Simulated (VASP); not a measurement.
Method: PBE GGA, VASP's PBE PAW potentials (set 64) (plane waves; VASP).

The input files of a VASP run:

**INCAR**
```
SYSTEM = C62N
PREC = Normal; ENCUT = 400; LREAL = Auto
LASPH = .TRUE.; ISYM = 0; NELECT = 252.0
EDIFF = 1E-5; NELM = 100; NELMIN = 4
ALGO = Fast
ISMEAR = 0; SIGMA = 0.05
GGA = PE
ISPIN = 2; MAGMOM = 63*0.0317; NUPDOWN = 2
IBRION = 2; NSW = 70; ISIF = 2
EDIFFG = -0.03
LWAVE = .TRUE.; LCHARG = .FALSE.; LORBIT = 10
```

File KPOINTS:
```
K-points
0
G
1 1 1
```

**POSCAR**
```
C62N
1
    7.1465551589    -0.0000000000    -0.0000000000
   -0.0000000000     7.1465551589     0.0000000000
    0.0000000000     0.0000000000     7.1465551589
C N
62 1
Direct
  0.5000000000   0.0000000000   0.0000000000
  0.6281320000   0.1317000000   0.1255400000
  0.7500160000   0.2440010000  -0.0032460000
  0.8749980000   0.3775120000   0.1292580000
  0.7483310000  -0.0060840000   0.2470300000
  0.8807410000   0.1209820000   0.3743290000
  0.0000000000   0.0000000000   0.0000000000
  0.1250000000   0.1250000000   0.1250000000
  0.2500000000   0.2500000000   0.0000000000
  0.3785100000   0.3773690000   0.1245480000
  0.4958630000   0.4998710000  -0.0017890000
  0.6246830000   0.6231200000   0.1297370000
  0.7500000000   0.7500000000   0.0000000000
  0.8750000000   0.8750000000   0.1250000000
  0.2500000000   0.0000000000   0.2500000000
  0.3780740000   0.1237800000   0.3806970000
  0.4955210000   0.2533800000   0.2489120000
  0.7489690000   0.5018840000   0.2503210000
  0.8738070000   0.6180110000   0.3692850000
  0.5029350000   0.0003410000   0.5027500000
  0.6313840000   0.1275640000   0.6187360000
  0.7473210000   0.2512980000   0.4962870000
  0.8815180000   0.3812380000   0.6298840000
  0.7500000000   0.0000000000   0.7500000000
  0.8750000000   0.1250000000   0.8750000000
  0.0000000000   0.5000000000   0.0000000000
  0.1250000000   0.6250000000   0.1250000000
  0.2500000000   0.7500000000   0.0000000000
  0.3750000000   0.8750000000   0.1250000000
  0.0000000000   0.2500000000   0.2500000000
  0.1250000000   0.3750000000   0.3750000000
  0.2552660000   0.4968680000   0.2496600000
  0.3791600000   0.6280450000   0.3700540000
  0.5022250000   0.7439620000   0.2479970000
  0.6250000000   0.8750000000   0.3750000000
  0.0000000000   0.0000000000   0.5000000000
  0.1250000000   0.1250000000   0.6250000000
  0.2437690000   0.2505810000   0.5015110000
  0.3796040000   0.3811930000   0.6197880000
  0.6211320000   0.6260490000   0.6203680000
  0.7539560000   0.7550040000   0.4934630000
  0.8750000000   0.8750000000   0.6250000000
  0.2500000000   0.0000000000   0.7500000000
  0.3750000000   0.1250000000   0.8750000000
  0.5030730000   0.2548410000   0.7453500000
  0.6250000000   0.3750000000   0.8750000000
  0.7453000000   0.4934890000   0.7469380000
  0.8750000000   0.6250000000   0.8750000000
  0.0000000000   0.7500000000   0.2500000000
  0.1250000000   0.8750000000   0.3750000000
  0.0000000000   0.5000000000   0.5000000000
  0.1250000000   0.6250000000   0.6250000000
  0.2500000000   0.7500000000   0.5000000000
  0.3750000000   0.8750000000   0.6250000000
  0.0000000000   0.2500000000   0.7500000000
  0.1250000000   0.3750000000   0.8750000000
  0.2500000000   0.5000000000   0.7500000000
  0.3750000000   0.6250000000   0.8750000000
  0.5000000000   0.7500000000   0.7500000000
  0.6250000000   0.8750000000   0.8750000000
  0.0000000000   0.7500000000   0.7500000000
  0.1250000000   0.8750000000   0.8750000000
  0.4962210000   0.5022310000   0.4948480000
```

POTCAR, in this order: C N (PBE.64 set). Program: vasp_gam.

The cell is charged, with a uniform compensating background. The supercell is sampled at Γ alone, which is coarse: total energies, pressure and levels can be off, energies of defects by several tenths of an eV.

Q: Predict the energy per atom (σ→0).

A: 
The energy per atom (σ→0) comes out as -9.077 eV/atom.

File OSZICAR:
```
...
RMM:   4    -0.571831934473E+03    0.56254E-06   -0.31723E-05   437   0.136E-02
  11 F= -.57183193E+03 E0= -.57183183E+03  d E =-.177546E-02  mag=     2.0000
       N       E                     dE             d eps       ncg     rms          rms(c)
DAV:   1    -0.571832273383E+03   -0.33835E-03   -0.84779E-02   688   0.824E-01    0.600E-02
RMM:   2    -0.571832366369E+03   -0.92986E-04   -0.12933E-03   640   0.102E-01    0.335E-02
RMM:   3    -0.571832375065E+03   -0.86962E-05   -0.20745E-04   647   0.379E-02    0.187E-02
RMM:   4    -0.571832376196E+03   -0.11305E-05   -0.43882E-05   491   0.167E-02
  12 F= -.57183238E+03 E0= -.57183226E+03  d E =-.441723E-03  mag=     2.0000
```

The cell is a supercell with a defect, built from C (diamond): N_C-vac_C, charge +1. NUPDOWN = 2 holds it in a triplet, which is an excited state: the positive NV centre has a singlet ground state. Here the highest filled spin-up level (10.75 eV) lies above the lowest empty spin-down level (10.27 eV).
